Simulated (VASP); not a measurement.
OSZICAR of a VASP run on EuS (rock salt):

**OSZICAR**
```
       N       E                     dE             d eps       ncg     rms          rms(c)
DAV:   1    -0.121190578081E+02   -0.12119E+02   -0.22721E-01   478   0.403E+00    0.104E+00
DAV:   2    -0.121216486707E+02   -0.25909E-02   -0.47262E-03   550   0.616E-01    0.733E-01
DAV:   3    -0.121215706769E+02    0.77994E-04   -0.99136E-05   573   0.993E-02    0.420E-01
DAV:   4    -0.121215271248E+02    0.43552E-04   -0.22249E-05   581   0.459E-02    0.237E-01
DAV:   5    -0.121215137482E+02    0.13377E-04   -0.10507E-05   581   0.291E-02    0.132E-01
DAV:   6    -0.121215113120E+02    0.24362E-05   -0.30099E-06   454   0.168E-02    0.719E-02
DAV:   7    -0.121215106299E+02    0.68211E-06   -0.83914E-07   263   0.104E-02
   1 F= -.12121511E+02 E0= -.12121511E+02  d E =-.468891E-16
```

Task: Which electronic solver shows in the log?

Result: It is blocked Davidson (ALGO = Normal, or the opening steps of other solvers). The INCAR had ALGO = Normal.

Task: Can the final energy be trusted as converged?

Result: Self-consistency was reached. It stopped with EDIFF = 1E-6, NELM = 60 (HSE06 screened hybrid, plane waves, VASP's PBE PAW potentials (set 64)). The 4f electrons are frozen in the core of the lanthanide potential, so 4f levels, which can set the real gap, and their magnetism are missing.

The compound is EuS in the rock salt structure. This cell is one point of a volume scan, at 0.94 of the reference volume. The cell's shape comes from a PBE relaxation.
